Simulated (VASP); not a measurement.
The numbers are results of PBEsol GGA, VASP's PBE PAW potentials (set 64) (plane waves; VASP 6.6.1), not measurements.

The input files of a VASP run:

POSCAR:
```
Dy(AlSi)2
1.0
  4.2501540000   0.0000000000   0.0000000000
 -2.1250770000   3.6807410000   0.0000000000
  0.0000000000   0.0000000000   6.7227290000
Dy Al Si
1 2 2
Cartesian
  0.0000000000   0.0000000000   0.0000000000
  2.1250791251   1.2269124398   2.4013587988
 -0.0000021251   2.4538285602   4.3213702012
  2.1250791251   1.2269124398   4.9705169134
 -0.0000021251   2.4538285602   1.7522120866
```

File KPOINTS:
```
Regular mesh
0
gamma
  8 8 4
0 0 0
```

**INCAR**
```
SYSTEM = Dy(AlSi)2
PREC = Accurate
ENCUT = 300
EDIFF = 1E-6
NELM = 100
ALGO = Normal
LREAL = .FALSE.
LASPH = .TRUE.
ISMEAR = -1
SIGMA = 0.1
GGA = PS
LMAXMIX = 6
LWAVE = .FALSE.
LCHARG = .FALSE.
ISIF = 2
ISPIN = 2
LORBIT = 11
```

POTCAR, in this order: Dy Al Si (PBE.64 set). Program: vasp_std. The INCAR's line for the spin-polarised start is left out here.

Output

OUTCAR:
```
 ion  position               nearest neighbor table
   1  0.000  0.000  0.000-   4 3.02   5 3.02   5 3.02   4 3.02   4 3.02   5 3.02   2 3.43   3 3.43
                             3 3.43   2 3.43   3 3.43   2 3.43
   2  0.667  0.333  0.357-   5 2.54   5 2.54   5 2.54   4 2.57   3 3.12   3 3.12   3 3.12   1 3.43
                             1 3.43   1 3.43
   3  0.333  0.667  0.643-   4 2.54   4 2.54   4 2.54   5 2.57   2 3.12   2 3.12   2 3.12   1 3.43
                             1 3.43   1 3.43
   4  0.667  0.333  0.739-   3 2.54   3 2.54   3 2.54   2 2.57   1 3.02   1 3.02   1 3.02
   5  0.333  0.667  0.261-   2 2.54   2 2.54   2 2.54   3 2.57   1 3.02   1 3.02   1 3.02
  LATTYP: Found a hexagonal cell.
 ALAT       =     4.2501540000
 C/A-ratio  =     1.5817612727
 Subroutine PRICEL returns:
 Original cell was already a primitive cell.
 Subroutine GETGRP returns: Found 12 space group operations
The static configuration has the point symmetry D_3d.
The dynamic configuration has the point symmetry D_3d.
The overall configuration has the point symmetry D_3d.
 Subroutine INISYM returns: Found 12 space group operations
 Subroutine IBZKPT returns following result:
 Found     35 irreducible k-points:

 Following reciprocal coordinates:
            Coordinates               Weight
  0.000000  0.000000  0.000000      1.000000
  0.125000  0.000000  0.000000      6.000000
  0.250000  0.000000  0.000000      6.000000
  0.375000  0.000000  0.000000      6.000000
  0.500000  0.000000  0.000000      3.000000
  0.125000  0.125000  0.000000      6.000000
  0.250000  0.125000  0.000000     12.000000
  0.375000  0.125000  0.000000     12.000000
  0.250000  0.250000  0.000000      6.000000
  0.375000  0.250000  0.000000      6.000000
  0.000000  0.000000  0.250000      2.000000
  0.125000  0.000000  0.250000      6.000000
  0.000000  0.125000  0.250000      6.000000
  0.250000  0.000000  0.250000      6.000000
  0.000000  0.250000  0.250000      6.000000
  0.375000  0.000000  0.250000      6.000000
...
```

OSZICAR:
```
       N       E                     dE             d eps       ncg     rms          rms(c)
DAV:   1     0.150331973620E+03    0.15033E+03   -0.91753E+03  3776   0.191E+03
DAV:   2    -0.359538285041E+01   -0.15393E+03   -0.13917E+03  4224   0.263E+02
DAV:   3    -0.277432472438E+02   -0.24148E+02   -0.23504E+02  4264   0.881E+01
DAV:   4    -0.300314272905E+02   -0.22882E+01   -0.22737E+01  6064   0.261E+01
DAV:   5    -0.301173716398E+02   -0.85944E-01   -0.85815E-01  5576   0.530E+00    0.289E+01
DAV:   6    -0.774654123874E+02   -0.47348E+02   -0.23556E+02  3864   0.237E+02    0.276E+02
DAV:   7    -0.642160086229E+02    0.13249E+02   -0.74360E+00  4456   0.216E+01    0.243E+02
DAV:   8    -0.508887341222E+02    0.13327E+02   -0.30855E+00  5432   0.247E+01    0.142E+02
DAV:   9    -0.304817225182E+02    0.20407E+02   -0.27128E+01  4176   0.880E+01    0.595E+01
DAV:  10    -0.300650836464E+02    0.41664E+00   -0.38404E+00  5408   0.144E+01    0.220E+01
DAV:  11    -0.298669353438E+02    0.19815E+00   -0.53536E-01  6232   0.519E+00    0.257E+01
DAV:  12    -0.302763607821E+02   -0.40943E+00   -0.21740E-01  5688   0.720E+00    0.354E+01
DAV:  13    -0.301072136266E+02    0.16915E+00   -0.50449E-02  5416   0.433E+00    0.384E+01
DAV:  14    -0.303368091409E+02   -0.22960E+00   -0.42871E-02  5680   0.390E+00    0.441E+01
DAV:  15    -0.301550963956E+02    0.18171E+00   -0.32552E-02  4936   0.409E+00    0.473E+01
DAV:  16    -0.299766664507E+02    0.17843E+00   -0.68129E-02  5272   0.477E+00    0.471E+01
DAV:  17    -0.299311152475E+02    0.45551E-01   -0.21396E-02  5584   0.324E+00    0.466E+01
DAV:  18    -0.298913635811E+02    0.39752E-01   -0.15489E-02  6040   0.155E+00    0.458E+01
DAV:  19    -0.298680475449E+02    0.23316E-01   -0.15999E-02  5968   0.170E+00    0.433E+01
DAV:  20    -0.298546671322E+02    0.13380E-01   -0.16791E-02  6072   0.140E+00    0.406E+01
DAV:  21    -0.298615031381E+02   -0.68360E-02   -0.13284E-02  5552   0.128E+00    0.365E+01
DAV:  22    -0.298312530842E+02    0.30250E-01   -0.31246E-02  5344   0.315E+00    0.292E+01
DAV:  23    -0.298105920160E+02    0.20661E-01   -0.75066E-02  5968   0.296E+00    0.190E+01
DAV:  24    -0.298099879506E+02    0.60407E-03   -0.14222E-02  5840   0.144E+00    0.145E+01
DAV:  25    -0.298080166128E+02    0.19713E-02   -0.41869E-03  6320   0.963E-01    0.129E+01
DAV:  26    -0.298092883561E+02   -0.12717E-02   -0.93691E-03  5784   0.174E+00    0.920E+00
DAV:  27    -0.298105766994E+02   -0.12883E-02   -0.38103E-03  6056   0.765E-01    0.706E+00
DAV:  28    -0.298090525422E+02    0.15242E-02   -0.90359E-04  5536   0.536E-01    0.495E+00
DAV:  29    -0.298074798142E+02    0.15727E-02   -0.11682E-03  4736   0.734E-01    0.297E+00
DAV:  30    -0.298065544768E+02    0.92534E-03   -0.87741E-04  5768   0.497E-01    0.295E+00
DAV:  31    -0.298068024632E+02   -0.24799E-03   -0.25930E-04  5152   0.321E-01    0.153E+00
DAV:  32    -0.298064732049E+02    0.32926E-03   -0.26989E-04  5272   0.316E-01    0.106E+00
DAV:  33    -0.298062890708E+02    0.18413E-03   -0.23528E-04  5232   0.339E-01    0.359E-01
DAV:  34    -0.298062385700E+02    0.50501E-04   -0.22823E-04  5608   0.257E-01    0.205E-01
DAV:  35    -0.298062496083E+02   -0.11038E-04   -0.51469E-05  5304   0.100E-01    0.515E-02
DAV:  36    -0.298062519578E+02   -0.23495E-05   -0.59410E-06  4056   0.422E-02    0.603E-02
DAV:  37    -0.298062522789E+02   -0.32113E-06   -0.27624E-06  3392   0.264E-02
   1 F= -.29806252E+02 E0= -.29716870E+02  d E =-.178765E+00  mag=     4.5625
```

OUTCAR:
```
------------------------ aborting loop because EDIFF is reached ----------------------------------------
  FORCE on cell =-STRESS in cart. coord.  units (eV):
  Direction    XX          YY          ZZ          XY          YZ          ZX
  --------------------------------------------------------------------------------------
  Total       -3.0758712     -3.0758706     -2.4730392     -0.0000000      0.0000000      0.0000000
  in kB      -46.8590194    -46.8590109    -37.6752429     -0.0000000      0.0000000      0.0000000
  external PRESSURE =     -43.7977578 kB  Pullay stress =       0.0000000 kB
  volume of cell :      105.17
      direct lattice vectors                 reciprocal lattice vectors
     4.250154000  0.000000000  0.000000000     0.235285592  0.135842212  0.000000000
    -2.125077000  3.680741000  0.000000000     0.000000000  0.271684424  0.000000000
     0.000000000  0.000000000  6.722729000     0.000000000  0.000000000  0.148749117
 POSITION                                       TOTAL-FORCE (eV/Angst)
 -----------------------------------------------------------------------------------
      0.00000      0.00000      0.00000         0.000000      0.000000      0.000000
      2.12508      1.22691      2.40136         0.000000      0.000000     -0.000986
     -0.00000      2.45383      4.32137        -0.000000     -0.000000      0.000986
      2.12508      1.22691      4.97052        -0.000000     -0.000000      0.110682
     -0.00000      2.45383      1.75221         0.000000      0.000000     -0.110682
 -----------------------------------------------------------------------------------
    total drift:                               -0.000000     -0.000000     -0.000000
  FREE ENERGIE OF THE ION-ELECTRON SYSTEM (eV)
  ---------------------------------------------------
  free  energy   TOTEN  =       -29.8062522789 eV

  energy  without entropy=      -29.6274871844  energy(sigma->0) =      -29.71686973

 total charge

# of ion       s       p       d       f       tot
--------------------------------------------------
    1        2.078   5.812   0.501   9.317  17.709
    2        0.406   0.356   0.000   0.000   0.762
    3        0.406   0.356   0.000   0.000   0.762
    4        0.766   0.943   0.000   0.000   1.709
    5        0.766   0.943   0.000   0.000   1.709
--------------------------------------------------
tot          4.423   8.410   0.501   9.317  22.651

 magnetization (x)

# of ion       s       p       d       f       tot
--------------------------------------------------
    1        0.004  -0.050   0.039   4.542   4.535
    2       -0.002  -0.003   0.000   0.000  -0.005
    3       -0.002  -0.003   0.000   0.000  -0.005
    4       -0.003  -0.006   0.000   0.000  -0.009
    5       -0.003  -0.006   0.000   0.000  -0.009
--------------------------------------------------
tot         -0.007  -0.067   0.039   4.542   4.506
```
(Selected blocks of OUTCAR.)

At this cut-off the stress carries a Pulay error, which pulls relaxed volumes low. The run starts from 5 μB on Dy, and with one Dy per cell the order is ferromagnetic; no other order was tried. Dy's 4f electrons are in the valence with neither a Hubbard U nor spin–orbit coupling. Plain GGAs put such open 4f shells at the Fermi level as partly filled bands, so the f occupation, the moment and the large entropy term aren't reliable for the real compound.

The structure comes from a computed database's Al2DySi2 entry; how it stands against other phases isn't given here. The cell was rescaled from that entry and not relaxed at this level, so the stress isn't that of an equilibrium cell.
